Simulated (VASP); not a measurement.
# Si30O (a cell with a defect) in VASP: single point with LDA

Aim: the single point of Si30O (a cell with a defect) with LDA.

Everything below comes from runs of VASP 6.6.1. Logs are shortened: lines on timing, memory, paths and dates and some standing lists are left out, and cuts for length are marked.

## (1) The cell of the first run

The cell holds a defect, 31 atoms: a = 9.400 Å, b = 9.400 Å, c = 9.400 Å, α = 109.47°, β = 109.47°, γ = 109.47°.

## (2) Single point, LDA

Contents of INCAR:

```
  ALGO = Normal
  EDIFF = 1E-6
  ENCUT = 520
  GGA = CA
  ISIF = 2
  ISMEAR = 0
  LASPH = T
  LCHARG = T
  LELF = T
  LREAL = Auto
  LUSENCCL = F
  LVHAR = T
  LWAVE = F
  NBANDS = 84
  NELM = 60
  PREC = Accurate
  SIGMA = 0.01
```

Contents of KPOINTS:

```
k-points
0
Gamma
  2 2 2
```

Contents of POSCAR:

```
Si30O
1.0
   -5.4271200000      5.4271200000      5.4271200000
    5.4271200000     -5.4271200000      5.4271200000
    5.4271200000      5.4271200000     -5.4271200000
O Si
1 30
Direct
    0.8065492766      0.8065492766      0.8065492766
   -0.0023624430     -0.0023624430      0.2436295279
    0.2497706340      0.2497706340      0.7478020577
    0.4936103646      0.4936103646      0.2625826285
   -0.0023624430      0.2436295279     -0.0023624430
    0.2625826285      0.4936103646      0.4936103646
    0.5051576630      0.7473996790     -0.0103172774
    0.7473996790     -0.0103172774      0.5051576630
    0.2497706340      0.7478020577      0.2497706340
    0.5051576630     -0.0103172774      0.7473996790
    0.7478020577      0.2497706340      0.2497706340
   -0.0103172774      0.5051576630      0.7473996790
    0.4936103646      0.2625826285      0.4936103646
    0.7473996790      0.5051576630     -0.0103172774
   -0.0103172774      0.7473996790      0.5051576630
    0.2436295279     -0.0023624430     -0.0023624430
    0.7593947656      0.7593947656     -0.0251114260
   -0.0023212705     -0.0023212705      0.4963561460
    0.2516178000      0.2516178000      0.0026897421
    0.7593947656     -0.0251114260      0.7593947656
    0.0026897421      0.2516178000      0.2516178000
    0.2473342862      0.5012309891      0.7422358330
    0.5012309891      0.7422358330      0.2473342862
   -0.0023212705      0.4963561460     -0.0023212705
    0.2473342862      0.7422358330      0.5012309891
    0.4963561460     -0.0023212705     -0.0023212705
    0.7422358330      0.2473342862      0.5012309891
    0.2516178000      0.0026897421      0.2516178000
    0.5012309891      0.2473342862      0.7422358330
    0.7422358330      0.5012309891      0.2473342862
   -0.0251114260      0.7593947656      0.7593947656
```

Potentials or basis: VASP PAW LDA potentials, release 64 (O, Si).

Command:

```bash
$ cat potpaw_LDA.64/O/POTCAR potpaw_LDA.64/Si/POTCAR > POTCAR
$ mpirun -np 1 vasp_std > vasp.out
```

OUTCAR:

```text
EDIFF = 1E-6
   ENCUT = 520
   GGA = CA
   ISIF = 2
   ISMEAR = 0
   LASPH = T
   LREAL = Auto
   NELM = 60
   PREC = Accurate

 ion  position               nearest neighbor table
   1  0.807  0.807  0.807-  17 1.92  20 1.92  31 1.92
   2  0.998  0.998  0.244-  21 2.35  28 2.35  17 2.35  18 2.38
   3  0.250  0.250  0.748-  18 2.37  19 2.38  22 2.39  29 2.39
   4  0.494  0.494  0.263-  19 2.34  23 2.37  30 2.37
   5  0.998  0.244  0.998-  19 2.35  21 2.35  20 2.35  24 2.38
   6  0.263  0.494  0.494-  21 2.34  22 2.37  25 2.37
   7  0.505  0.747  0.990-  22 2.36  26 2.36  17 2.41  23 2.45
   8  0.747  0.990  0.505-  23 2.36  18 2.36  20 2.41  27 2.45
   9  0.250  0.748  0.250-  24 2.37  28 2.38  25 2.39  23 2.39
  10  0.505  0.990  0.747-  25 2.36  26 2.36  20 2.41  29 2.45
  11  0.748  0.250  0.250-  26 2.37  21 2.38  27 2.39  30 2.39
  12  0.990  0.505  0.747-  27 2.36  24 2.36  31 2.41  22 2.45
  13  0.494  0.263  0.494-  28 2.34  27 2.37  29 2.37
  14  0.747  0.505  0.990-  29 2.36  24 2.36  17 2.41  30 2.45
  15  0.990  0.747  0.505-  30 2.36  18 2.36  31 2.41  25 2.45
  16  0.244  0.998  0.998-  19 2.35  28 2.35  31 2.35  26 2.38
  17  0.759  0.759  0.975-   1 1.92   2 2.35   7 2.41  14 2.41
  18  0.998  0.998  0.496-   8 2.36  15 2.36   3 2.37   2 2.38
  19  0.252  0.252  0.003-   4 2.34   5 2.35  16 2.35   3 2.38
[... 10 lines left out ...]
  30  0.742  0.501  0.247-  15 2.36   4 2.37  11 2.39  14 2.45
  31  0.975  0.759  0.759-   1 1.92  16 2.35  12 2.41  15 2.41

  LATTYP: Found a body centered cubic cell.
 ALAT       =    10.8542400000

  Lattice vectors:

 A1 = (  -5.4271200000,   5.4271200000,   5.4271200000)
 A2 = (   5.4271200000,  -5.4271200000,   5.4271200000)
 A3 = (   5.4271200000,   5.4271200000,  -5.4271200000)

Analysis of symmetry for initial positions (statically):
=====================================================================
 Subroutine PRICEL returns:
 Original cell was already a primitive cell.

 Routine SETGRP: Setting up the symmetry group for a
 body centered cubic supercell.

 Subroutine GETGRP returns: Found  6 space group operations
 (whereof  6 operations were pure point group operations)
 out of a pool of 48 trial point group operations.

The static configuration has the point symmetry C_3v.

Analysis of symmetry for dynamics (positions and initial velocities):
=====================================================================
 Subroutine PRICEL returns:
 Original cell was already a primitive cell.

 Routine SETGRP: Setting up the symmetry group for a
 body centered cubic supercell.

 Subroutine GETGRP returns: Found  6 space group operations
 (whereof  6 operations were pure point group operations)
 out of a pool of 48 trial point group operations.

The dynamic configuration has the point symmetry C_3v.

 Subroutine INISYM returns: Found  6 space group operations
 (whereof  6 operations are pure point group operations),
 and found     1 'primitive' translations

----------------------------------------------------------------------------------------

                                     Primitive cell

  volume of cell :     639.3936

  direct lattice vectors                    reciprocal lattice vectors
    -5.427120000  5.427120000  5.427120000     0.000000000  0.092129896  0.092129896
     5.427120000 -5.427120000  5.427120000     0.092129896  0.000000000  0.092129896
     5.427120000  5.427120000 -5.427120000     0.092129896  0.092129896  0.000000000

  length of vectors
     9.400047579  9.400047579  9.400047579     0.130291348  0.130291348  0.130291348

  position of ions in fractional coordinates (direct lattice)
     0.806549277  0.806549277  0.806549277
     0.997637557  0.997637557  0.243629528
     0.249770634  0.249770634  0.747802058
     0.493610365  0.493610365  0.262582628
     0.997637557  0.243629528  0.997637557
     0.262582628  0.493610365  0.493610365
[... 23 lines left out ...]
     0.742235833  0.501230989  0.247334286
     0.974888574  0.759394766  0.759394766

  ion indices of the primitive-cell ions
   primitive index   ion index
                 1           1
                 2           2
                 3           3
                 4           4
                 5           5
                 6           6
[... 23 lines left out ...]
                30          30
                31          31

----------------------------------------------------------------------------------------

 KPOINTS: k-points

Automatic generation of k-mesh.
 Grid dimensions read from file:
 generate k-points for:    2    2    2

 Generating k-lattice:

  Cartesian coordinates                     Fractional coordinates (reciprocal lattice)
     0.000000000  0.046064948  0.046064948     0.500000000  0.000000000  0.000000000
     0.046064948  0.000000000  0.046064948     0.000000000  0.500000000  0.000000000
     0.046064948  0.046064948  0.000000000     0.000000000  0.000000000  0.500000000

  Length of vectors
     0.065145674  0.065145674  0.065145674

  Shift w.r.t. Gamma in fractional coordinates (k-lattice)
     0.000000000  0.000000000  0.000000000

 Subroutine IBZKPT returns following result:
 ===========================================

 Found      4 irreducible k-points:

 Following reciprocal coordinates:
            Coordinates               Weight
  0.000000  0.000000  0.000000      1.000000
  0.500000  0.000000  0.000000      3.000000
  0.500000  0.000000  0.500000      3.000000
  0.500000  0.500000  0.500000      1.000000
   k-points           NKPTS =      4   k-points in BZ     NKDIM =      4   number of bands    NBANDS=     84
   number of dos      NEDOS =    301   number of ions     NIONS =     31
   total plane-waves  NPLWV = 343000
   dimension x,y,z NGX =    70 NGY =   70 NGZ =   70
   dimension x,y,z NGXF=   140 NGYF=  140 NGZF=  140
   ions per type =               1  30
   NGX,Y,Z   is equivalent  to a cutoff of  12.38, 12.38, 12.38 a.u.
   NGXF,Y,Z  is equivalent  to a cutoff of  24.76, 24.76, 24.76 a.u.
 SYSTEM =  unknown system
   PREC   = accura    normal or accurate (medium, high low for compatibility)
   ISTART =      0    job   : 0-new  1-cont  2-samecut
   ICHARG =      2    charge: 1-file 2-atom 10-const
   ISPIN  =      1    spin polarized calculation?
   LNONCOLLINEAR =      F non collinear calculations
   LSORBIT =      F    spin-orbit coupling
   LASPH  =      T    aspherical Exc in radial PAW
   ENCUT  =  520.0 eV  38.22 Ry    6.18 a.u.  17.48 17.48 17.48*2*pi/ulx,y,z
   NELM   =     60;   NELMIN=  2; NELMDL= -5     # of ELM steps
   EDIFF  = 0.1E-05   stopping-criterion for ELM
   LREAL  =      T    real-space projection
   EDIFFG = 0.1E-04   stopping-criterion for IOM
   NSW    =      0    number of steps for IOM
   IBRION =     -1    ionic relax: 0-MD 1-quasi-New 2-CG
   NFREE  =      0    steps in history (QN), initial steepest desc. (CG)
   ISIF   =      2    stress and relaxation
   ISYM   =      2    0-nonsym 1-usesym 2-fastsym
   POTIM  = 0.5000    time-step for ionic-motion
   TEBEG  =    0.0;   TEEND  =   0.0 temperature during run
   PSTRESS=    0.0 pullay stress
   NELECT =     126.0000    total number of electrons
   NUPDOWN=      -1.0000    fix difference up-down
   EMIN   =  10.00;   EMAX   =-10.00  energy-range for DOS
   EFERMI =   0.00;   METHOD = LEGACY
   ISMEAR =     0;   SIGMA  =   0.01  broadening in eV -4-tet -1-fermi 0-gaus
   EFERMI_NEDOS =   21; number of points for ismear=-14 and -15
   IALGO  =     38    algorithm
   IMIX   =      4    mixing-type and parameters
     AMIX     =   0.40;   BMIX     =  1.00
     AMIX_MAG =   1.60;   BMIX_MAG =  1.00
  volume/ion in A,a.u.               =      20.63       139.19
  Fermi-wavevector in a.u.,A,eV,Ry     =   0.952669  1.800284 12.348364  0.907579
  Thomas-Fermi vector in A             =   2.081254
   LORBIT       =      0    0 simple, 1 ext, 2 COOP (PROOUT), +10 PAW based schemes
   GGA     = CA    functional components
   LHFCALC =     F    Hartree Fock is set to
   AEXX    =    0.0000 exact exchange contribution
   IVDW    =     0    specifies the selected vdW correction
   LEPSILON=     F    determine dielectric tensor
   LRPA    =     F    only Hartree local field effects (RPA)
 non-spin polarized calculation
 Gauss-broadening in eV      SIGMA  =   0.01
  energy-cutoff  :      520.00
  volume of cell :      639.39
 maximum number of plane-waves:     17309
 NGX is ok and might be reduce to    70
   NGX = 35   NGY = 35   NGZ = 35

 number of electron     126.0000004 magnetization

 Free energy of the ion-electron system (eV)
  ---------------------------------------------------
  ext. energy  EPLUGINS =         0.00000000
  ---------------------------------------------------
  free energy    TOTEN  =      -182.83818915 eV

  energy without entropy =     -182.83818915  energy(sigma->0) =     -182.83818915

 E-fermi :   5.3836     XC(G=0):  -9.4530

 val. band max:        5.3293918141   @ k =   0.5000   0.5000   0.5000
 cond. band min:       5.4797882417   @ k =   0.5000   0.0000   0.5000
 fundamental gap:      0.1503964276
 Fermi energy:         5.3836471554

 k-point     1 :       0.0000    0.0000    0.0000
  band No.  band energies     occupation
      1     -15.0567      2.00000
      2      -6.3589      2.00000
      3      -4.9049      2.00000
      4      -4.9049      2.00000
      5      -4.5895      2.00000
      6      -4.5513      2.00000
[... 67 lines left out ...]
     74       7.7407      0.00000
     75       7.7407      0.00000

 k-point     2 :       0.5000    0.0000    0.0000
  band No.  band energies     occupation
      1     -15.0566      2.00000
      2      -5.9380      2.00000
      3      -5.7758      2.00000
      4      -5.0880      2.00000
      5      -5.0558      2.00000
      6      -4.9634      2.00000
[... 67 lines left out ...]
     74       7.6842      0.00000
     75       7.7212      0.00000

 k-point     3 :       0.5000    0.0000    0.5000
  band No.  band energies     occupation
      1     -15.0566      2.00000
      2      -5.9915      2.00000
      3      -5.7725      2.00000
      4      -5.1855      2.00000
      5      -4.9617      2.00000
      6      -4.7618      2.00000
[... 67 lines left out ...]
     74       7.6129      0.00000
     75       7.6476      0.00000

 k-point     4 :       0.5000    0.5000    0.5000
  band No.  band energies     occupation
      1     -15.0565      2.00000
      2      -5.5418      2.00000
      3      -5.5418      2.00000
      4      -5.3678      2.00000
      5      -5.3673      2.00000
      6      -5.3673      2.00000
[... 67 lines left out ...]
     74       7.4703      0.00000
     75       7.5511      0.00000
 [bands above 75 left out]

------------------------ aborting loop because EDIFF is reached ----------------------------------------

  FORCE on cell =-STRESS in cart. coord.  units (eV):
  Direction    XX          YY          ZZ          XY          YZ          ZX
  --------------------------------------------------------------------------------------
  -------------------------------------------------------------------------------------
  Total      -19.7197126    -19.7197126    -19.7197126      5.7564219      5.7564219      5.7564219
  in kB      -49.4131909    -49.4131909    -49.4131909     14.4243062     14.4243062     14.4243062
  external PRESSURE =     -49.4131909 kB  Pullay stress =       0.0000000 kB

 VOLUME and BASIS-vectors are now :
 -----------------------------------------------------------------------------
  energy-cutoff  :      520.00
  volume of cell :      639.39
      direct lattice vectors                 reciprocal lattice vectors
    -5.427120000  5.427120000  5.427120000     0.000000000  0.092129896  0.092129896
     5.427120000 -5.427120000  5.427120000     0.092129896  0.000000000  0.092129896
     5.427120000  5.427120000 -5.427120000     0.092129896  0.092129896  0.000000000

 POSITION                                       TOTAL-FORCE (eV/Angst)
 -----------------------------------------------------------------------------------
      4.37724      4.37724      4.37724        -0.003855     -0.003855     -0.003855
      1.32221      1.32221      9.50639         0.002565      0.002565      0.001343
      4.05841      4.05841     -1.34734         0.002947      0.002947     -0.001896
      1.42507      1.42507      3.93270         0.008952      0.008952      0.009428
      1.32221      9.50639      1.32221         0.002565      0.001343      0.002565
      3.93270      1.42507      1.42507         0.009428      0.008952      0.008952
[... 23 lines left out ...]
      0.03435      2.65028      5.40613        -0.003079     -0.001954      0.000375
      2.95182      5.29084      5.29084        -0.025369      0.007855      0.007855
 -----------------------------------------------------------------------------------
    total drift:                                0.009018      0.009018      0.009018

  FREE ENERGIE OF THE ION-ELECTRON SYSTEM (eV)
  ---------------------------------------------------
  free  energy   TOTEN  =      -182.8381891531 eV

  energy  without entropy=     -182.8381891531  energy(sigma->0) =     -182.83818915
```

It took 72 s on 1 × NVIDIA H100 80GB with 1 thread of AMD EPYC 7R13 (Zen 3), shared host; peak memory 1.6 GiB.

What came out:

```
Free energy            : -182.8382 eV
Pressure               : -4.9 GPa
Largest force          : 0.028 eV/Å
Band gap on the k mesh : 0.15 eV
```

Forces in eV/Å, atoms in the order of the input:
```
O   -0.004 -0.004 -0.004
Si   0.003  0.003  0.001
Si   0.003  0.003 -0.002
Si   0.009  0.009  0.009
Si   0.003  0.001  0.003
Si   0.009  0.009  0.009
Si   0.010  0.002  0.001
Si   0.002  0.001  0.010
Si   0.003 -0.002  0.003
Si   0.010  0.001  0.002
Si  -0.002  0.003  0.003
Si   0.001  0.010  0.002
Si   0.009  0.009  0.009
Si   0.002  0.010  0.001
Si   0.001  0.002  0.010
Si   0.001  0.003  0.003
Si   0.008  0.008 -0.025
Si  -0.002 -0.002  0.001
Si  -0.014 -0.014 -0.010
Si   0.008 -0.025  0.008
Si  -0.010 -0.014 -0.014
Si   0.000 -0.002 -0.003
Si  -0.002 -0.003  0.000
Si  -0.002  0.001 -0.002
Si   0.000 -0.003 -0.002
Si   0.001 -0.002 -0.002
Si  -0.003  0.000 -0.002
Si  -0.014 -0.010 -0.014
Si  -0.002  0.000 -0.003
Si  -0.003 -0.002  0.000
Si  -0.025  0.008  0.008
```
